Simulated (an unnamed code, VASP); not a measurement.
# Cross-check of Mo3WSe8 (MoSe2 (12) / WSe2 (3) / MoSe2 (6) / WSe2 (3)) between VASP and the unnamed code

One calculation is typed for both programs; each brings its own data sets. How far apart do they land? The cell is taken from a series of runs on this material, whose earlier steps may have relaxed, scaled, displaced or heated it; both programs get it as it stands.

Main program and level: unnamed code; plane waves, with VASP 6.6.1 beside it; PBE.

**1. The structure**

The cell holds 24 atoms: 16 Se, 6 Mo and 2 W. Its edges and angles: a = 3.300 Å, b = 3.300 Å, c = 50.620 Å, α = 91.9°, β = 88.1°, γ = 120.0°. It derives from  (MoSe2/WSe2). The structure's axis is c.

**2. VASP: single point, PBE, pair 1**

A single point takes one fixed geometry, so differences don't come from the geometry; what else differs is listed under the comparison.

Lines of VASP's logs that name or quote its potential files are left out.

Input file INCAR:

```
SYSTEM = Mo3WSe8
PREC = Accurate
ENCUT = 520
EDIFF = 1E-06
NELM = 120
ISMEAR = -1
SIGMA = 0.02585
LREAL = .FALSE.
ALGO = Normal
GGA = PE
NBANDS = 120
LASPH = .TRUE.
LORBIT = 11
LWAVE = .FALSE.
LCHARG = .FALSE.
ISIF = 2
GGA_COMPAT = .FALSE.
EFERMI = MIDGAP
KPAR = 4
```

Input file POSCAR:

```
Mo3WSe8
1.0
    3.3000000000      0.0000000000      0.0000000000
   -1.6500000000      2.8578838325      0.0000000000
    1.6500000000     -0.9526279442     50.5837006819
Se Mo W
16 6 2
Direct
    0.3333333333      0.6666666667      0.0000000000
    0.3113941336      0.6886058664      0.0658175993
    0.9584203623      0.0415796377      0.1247389131
    0.9364811625      0.0635188375      0.1905565124
    0.5835073913      0.4164926087      0.2494778262
    0.5615681915      0.4384318085      0.3152954255
    0.2085944202      0.7914055798      0.3742167393
    0.1866552205      0.8133447795      0.4400343386
    0.8335783206      0.1664216794      0.4992650383
    0.8114972622      0.1885027378      0.5655082134
    0.4584203623      0.5415796377      0.6247389131
    0.4364811625      0.5635188375      0.6905565124
    0.0835073913      0.9164926087      0.7494778262
    0.0615681915      0.9384318085      0.8152954255
    0.7084912916      0.2915087084      0.8745261252
    0.6864102332      0.3135897668      0.9407693003
    0.9890378370      0.0109621630      0.0328864890
    0.6141248660      0.3858751340      0.1576254021
    0.2392118949      0.7607881051      0.2823643152
    0.8642989239      0.1357010761      0.4071032283
    0.1141248660      0.8858751340      0.6576254021
    0.7392118949      0.2607881051      0.7823643152
    0.4892108760      0.5107891240      0.5323673719
    0.3641238471      0.6358761529      0.9076284588
```

Input file KPOINTS:

```
Automatic mesh
0
Gamma
8 8 1
0 0 0
```

The projector-augmented-wave data sets are Se, Mo_sv and W (PBE family, release 64).

Started as:

```bash
> mpirun -np 4 vasp_std
```

Numbers of over 12 decimals in the logs are rounded to 6 here.

The log of the run:

```text
[banner, memory and clock lines left out]
running    4 mpi-ranks, on    1 nodes
 distrk:  each k-point on    1 cores,    4 groups
 distr:  one band on    1 cores,    1 groups

 POSCAR found type information on POSCAR SeMoW
 POSCAR found :  3 types and      24 ions
|                                                                             |
|               ----> ADVICE to this user running VASP <----                  |
|                                                                             |
|     You have a (more or less) 'large supercell' and for larger cells it     |
|     might be more efficient to use real-space projection operators.         |
|     Therefore, try LREAL= Auto in the INCAR file.                           |
|     Mind: For very accurate calculation, you might also keep the            |
|     reciprocal projection scheme (i.e. LREAL=.FALSE.).                      |
|                                                                             |

 LDA part: xc-table for (Slater+PW92), standard interpolation
|                                                                             |
|           W    W    AA    RRRRR   N    N  II  N    N   GGGG   !!!           |
|           W    W   A  A   R    R  NN   N  II  NN   N  G    G  !!!           |
|           W    W  A    A  R    R  N N  N  II  N N  N  G       !!!           |
|           W WW W  AAAAAA  RRRRR   N  N N  II  N  N N  G  GGG   !            |
|           WW  WW  A    A  R   R   N   NN  II  N   NN  G    G                |
|           W    W  A    A  R    R  N    N  II  N    N   GGGG   !!!           |
|                                                                             |
|     Your reciprocal lattice and k-lattice belong to different lattice       |
|     classes:                                                                |
|                                                                             |
|        The reciprocal lattice is rhombohedral (trigonal),                   |
|        whereas your k-lattice is base-centered monoclinic.                  |
|                                                                             |
|     Results are often still useful ...                                      |
|                                                                             |

|                                                                             |
|           W    W    AA    RRRRR   N    N  II  N    N   GGGG   !!!           |
|           W    W   A  A   R    R  NN   N  II  NN   N  G    G  !!!           |
|           W    W  A    A  R    R  N N  N  II  N N  N  G       !!!           |
|           W WW W  AAAAAA  RRRRR   N  N N  II  N  N N  G  GGG   !            |
|           WW  WW  A    A  R   R   N   NN  II  N   NN  G    G                |
|           W    W  A    A  R    R  N    N  II  N    N   GGGG   !!!           |
|                                                                             |
|     One of the lattice vectors is very long (>50 A), but AMIN is rather     |
|     large. This can spoil convergence since charge sloshing might occur     |
|     along the long lattice vector. If problems with convergence are         |
|     observed, try to decrease AMIN to a smaller value (e.g. 0.01).          |
|     Note: This warning only applies if the self-consistency cycle is        |
|     used.                                                                   |
|                                                                             |

 POSCAR, INCAR and KPOINTS ok, starting setup
 FFT: planning ... GRIDC
 FFT: planning ... GRID_SOFT
 FFT: planning ... GRID
 WAVECAR not read
 entering main loop
       N       E                     dE             d eps       ncg     rms          rms(c)
DAV:   1     0.162089079263E+04    0.16209E+04   -0.99935E+04  5608   0.148E+03
DAV:   2    -0.409976873036E+02   -0.16619E+04   -0.16005E+04  6152   0.364E+02
DAV:   3    -0.166161469425E+03   -0.12516E+03   -0.12229E+03  6128   0.911E+01
DAV:   4    -0.170411264669E+03   -0.42498E+01   -0.42039E+01  6328   0.156E+01
DAV:   5    -0.170553426915E+03   -0.14216E+00   -0.14157E+00  6696   0.266E+00    0.529E+01
DAV:   6    -0.165276918854E+03    0.52765E+01   -0.46579E+01  5816   0.190E+01    0.184E+01
DAV:   7    -0.164819119612E+03    0.45780E+00   -0.31394E+01  5648   0.158E+01    0.147E+01
DAV:   8    -0.162632282953E+03    0.21868E+01   -0.70784E+00  5688   0.793E+00    0.367E+00
DAV:   9    -0.162668915272E+03   -0.36632E-01   -0.85991E-01  6488   0.232E+00    0.190E+00
DAV:  10    -0.162646674809E+03    0.22240E-01   -0.94114E-02  6152   0.943E-01    0.680E-01
DAV:  11    -0.162646489494E+03    0.18531E-03   -0.17526E-02  6288   0.381E-01    0.178E-01
DAV:  12    -0.162646889200E+03   -0.39971E-03   -0.22689E-03  6072   0.151E-01    0.797E-02
DAV:  13    -0.162646817175E+03    0.72024E-04   -0.49225E-04  6056   0.744E-02    0.462E-02
DAV:  14    -0.162646833752E+03   -0.16576E-04   -0.62923E-05  6160   0.209E-02    0.341E-02
DAV:  15    -0.162646851049E+03   -0.17297E-04   -0.15666E-05  5664   0.108E-02    0.174E-02
DAV:  16    -0.162646858025E+03   -0.69759E-05   -0.83398E-06  5040   0.744E-03    0.672E-03
DAV:  17    -0.162646858147E+03   -0.12270E-06   -0.85683E-07  3680   0.257E-03
   1 F= -.16264686E+03 E0= -.16264686E+03  d E =-.113185E-07
```

OUTCAR, selected parts (step 2):

```text
ion  position               nearest neighbor table
   1  0.333  0.667  0.000-  17 2.53  17 2.53  17 2.53
   2  0.311  0.689  0.066-  17 2.53  17 2.53  17 2.53
   3  0.958  0.042  0.125-  18 2.53  18 2.53  18 2.53
   4  0.936  0.064  0.191-  18 2.53  18 2.53  18 2.53
   5  0.584  0.416  0.249-  19 2.53  19 2.53  19 2.53
   6  0.562  0.438  0.315-  19 2.53  19 2.53  19 2.53
   7  0.209  0.791  0.374-  20 2.53  20 2.53  20 2.53
   8  0.187  0.813  0.440-  20 2.53  20 2.53  20 2.53
   9  0.834  0.166  0.499-  23 2.54  23 2.54  23 2.54
  10  0.811  0.189  0.566-  23 2.54  23 2.54  23 2.54
  11  0.458  0.542  0.625-  21 2.53  21 2.53  21 2.53
  12  0.436  0.564  0.691-  21 2.53  21 2.53  21 2.53
  13  0.084  0.916  0.749-  22 2.53  22 2.53  22 2.53
  14  0.062  0.938  0.815-  22 2.53  22 2.53  22 2.53
  15  0.708  0.292  0.875-  24 2.54  24 2.54  24 2.54
  16  0.686  0.314  0.941-  24 2.54  24 2.54  24 2.54
  17  0.989  0.011  0.033-   1 2.53   1 2.53   1 2.53   2 2.53   2 2.53   2 2.53
  18  0.614  0.386  0.158-   3 2.53   3 2.53   3 2.53   4 2.53   4 2.53   4 2.53
  19  0.239  0.761  0.282-   5 2.53   5 2.53   5 2.53   6 2.53   6 2.53   6 2.53
  20  0.864  0.136  0.407-   7 2.53   7 2.53   7 2.53   8 2.53   8 2.53   8 2.53
  21  0.114  0.886  0.658-  11 2.53  11 2.53  11 2.53  12 2.53  12 2.53  12 2.53
  22  0.739  0.261  0.782-  13 2.53  13 2.53  13 2.53  14 2.53  14 2.53  14 2.53
  23  0.489  0.511  0.532-   9 2.54   9 2.54   9 2.54  10 2.54  10 2.54  10 2.54
  24  0.364  0.636  0.908-  15 2.54  15 2.54  15 2.54  16 2.54  16 2.54  16 2.54

  LATTYP: Found a trigonal (rhomboedric) cell.
 ALAT       =    50.6195690882
 COS(alpha) =     0.9978749899

 Subroutine GETGRP returns: Found  6 space group operations
 (whereof  6 operations were pure point group operations)

The static configuration has the point symmetry C_3v.

 Found     21 irreducible k-points:

   k-points           NKPTS =     21   k-points in BZ     NKDIM =     21   number of bands    NBANDS=    120

   dimension x,y,z NGX =    28 NGY =   28 NGZ =  378
   dimension x,y,z NGXF=    56 NGYF=   56 NGZF=  756

   ENCUT  =  520.0 eV  38.22 Ry    6.18 a.u.   6.14  6.14 94.12*2*pi/ulx,y,z

   NELECT =     192.0000    total number of electrons

 k-points in reciprocal lattice and weights: Automatic mesh
   0.00000000  0.00000000  0.00000000       0.016
   0.12500000  0.00000000 -0.00000000       0.062
   0.25000000  0.00000000 -0.00000000       0.062
   0.37500000  0.00000000  0.00000000       0.062
   0.50000000  0.00000000 -0.00000000       0.031
   0.12500000  0.12500000  0.00000000       0.031
   0.25000000  0.12500000  0.00000000       0.062
   0.37500000  0.12500000  0.00000000       0.062
   0.50000000  0.12500000  0.00000000       0.062
[...]
-0.37500000  0.37500000 -0.00000000       0.031
   0.50000000  0.50000000  0.00000000       0.016

 average (electrostatic) potential at core
       1 -52.1801       2 -52.1870       3 -52.1801       4 -52.1843       5 -52.1773
       6 -52.1814       7 -52.1745       8 -52.1757       9 -52.1559      10 -52.1615
      11 -52.1773      12 -52.1842      13 -52.1773      14 -52.1786      15 -52.1587
      16 -52.1643      17 -75.6234      18 -75.6203      19 -75.6172      20 -75.6153
      21 -75.6208      22 -75.6181      23 -39.6258      24 -39.6286

 E-fermi :   6.8568

 k-point     1 :       0.0000    0.0000    0.0000
  band No.  band energies     occupation
    ...
     92       6.2930      2.00000
     93       6.2935      2.00000
     94       6.4115      2.00000
     95       6.4396      2.00000
     96       6.4656      2.00000
     97       8.7051      0.00000
     98       8.7051      0.00000
     99       8.7248      0.00000
    100       8.7248      0.00000
    101       8.7358      0.00000
    ...

 k-point     2 :       0.1250    0.0000   -0.0000
  band No.  band energies     occupation
    ...
     92       5.9791      2.00000
     93       5.9948      2.00000
     94       6.0219      2.00000
     95       6.0524      2.00000
     96       6.0562      2.00000
     97       8.2617      0.00000
     98       8.2903      0.00000
     99       8.2996      0.00000
    100       8.3381      0.00000
    101       8.3434      0.00000
    ...

 k-point     3 :       0.2500    0.0000   -0.0000
  band No.  band energies     occupation
    ...
     92       5.1858      2.00000
     93       5.2013      2.00000
     94       5.2277      2.00000
     95       5.2442      2.00000
     96       5.2487      2.00000
     97       7.5172      0.00000
     98       7.6036      0.00000
     99       7.6625      0.00000
    100       7.8516      0.00000
    101       7.9376      0.00000
    ...

  Total        8.4106000      8.4106000     12.1947530      0.0000000     -0.0000000      0.0000000
  in kB       28.2467477     28.2467477     40.9557118      0.0000000     -0.0000000      0.0000000
  external PRESSURE =      32.4830691 kB  Pullay stress =       0.0000000 kB

  energy-cutoff  :      520.00
  volume of cell :      477.06
      direct lattice vectors                 reciprocal lattice vectors
     3.300000000  0.000000000  0.000000000     0.303030303  0.174954627 -0.006589738
    -1.650000000  2.857883833  0.000000000     0.000000000  0.349909254  0.006589738
     1.650000000 -0.952627944 50.583700682     0.000000000  0.000000000  0.019769214

 POSITION                                       TOTAL-FORCE (eV/Angst)
 -----------------------------------------------------------------------------------
     -0.00000      1.90526      0.00000        -0.000000      0.000000     -0.032347
      0.00000      1.90526      3.32930        -0.000000     -0.000000      0.033659
      3.30000     -0.00000      6.30976         0.000000      0.000000     -0.033897
      3.30000      0.00000      9.63905        -0.000000     -0.000000      0.033871
      1.65000      0.95263     12.61951         0.000000      0.000000     -0.033993
      1.65000      0.95263     15.94881         0.000000     -0.000000      0.033883
     -0.00000      1.90526     18.92927        -0.000000      0.000000     -0.034268
      0.00000      1.90526     22.25857        -0.000000     -0.000000      0.029265
      3.30000     -0.00000     25.25467        -0.000000     -0.000000      0.047708
      3.30000     -0.00000     28.60550         0.000000      0.000000     -0.045542
      1.65000      0.95263     31.60161         0.000000      0.000000     -0.032320
      1.65000      0.95263     34.93090         0.000000     -0.000000      0.033783
      0.00000      1.90526     37.91136        -0.000000      0.000000     -0.034214
      0.00000      1.90526     41.24066         0.000000     -0.000000      0.029395
      3.30000     -0.00000     44.23677        -0.000000     -0.000000      0.047756
      3.30000      0.00000     47.58759         0.000000      0.000000     -0.045453
      3.30000     -0.00000      1.66352        -0.000000      0.000000     -0.001423
      1.65000      0.95263      7.97328        -0.000000      0.000000     -0.000049
     -0.00000      1.90526     14.28303        -0.000000     -0.000000      0.000159
      3.30000     -0.00000     20.59279        -0.000000     -0.000000      0.001523
      0.00000      1.90526     33.26513        -0.000000      0.000000     -0.001759
      3.30000      0.00000     39.57488        -0.000000     -0.000000      0.001316
      1.65000      0.95263     26.92911        -0.000000     -0.000000      0.001469
      1.65000      0.95263     45.91121        -0.000000     -0.000000      0.001478
 -----------------------------------------------------------------------------------
    total drift:                               -0.000004      0.000002      0.000370

  FREE ENERGIE OF THE ION-ELECTRON SYSTEM (eV)
  ---------------------------------------------------
  free  energy   TOTEN  =      -162.6468581473 eV

  energy  without entropy=     -162.6468581360  energy(sigma->0) =     -162.64685814

 total charge
# of ion       s       p       d       tot
------------------------------------------
    1        1.480   2.329   0.065   3.874
    2        1.481   2.327   0.065   3.873
    3        1.481   2.328   0.065   3.874
    4        1.481   2.327   0.065   3.873
    5        1.481   2.328   0.065   3.874
    6        1.481   2.327   0.065   3.873
    7        1.481   2.328   0.065   3.874
    8        1.481   2.328   0.065   3.874
    9        1.478   2.346   0.070   3.894
   10        1.478   2.345   0.070   3.893
   11        1.480   2.329   0.065   3.874
   12        1.481   2.327   0.065   3.873
   13        1.481   2.328   0.065   3.874
   14        1.481   2.328   0.065   3.874
   15        1.478   2.346   0.070   3.894
   16        1.478   2.345   0.070   3.893
   17        2.273   6.184   3.949  12.406
   18        2.273   6.183   3.950  12.406
   19        2.273   6.183   3.950  12.406
   20        2.273   6.184   3.949  12.406
   21        2.273   6.184   3.949  12.406
   22        2.273   6.184   3.949  12.406
   23        0.536   0.614   4.175   5.325
   24        0.536   0.614   4.175   5.325
--------------------------------------------------
tot         38.389  75.647  33.107 147.144

[... 3 further parts left out ...]
```

This run has no spin polarisation, so a moment on Mo and W, if there is one, isn't seen.

[end of part 1 of 2]

[Lines on the potential files, build, host, timing and source positions are cut from VASP's logs without a mark.]

[Logs are printed without paths, hosts, clocks, repeated set-up lines and the standing remarks that a program may print on its own settings, such as how far it seeks lower states.]

[Hosts, paths, dates, database ids (printed as entryN), source tags and the programs' standing remarks are cut or masked in the printed files.]

[VASP runs that did not converge can be left out without a line of their own.]
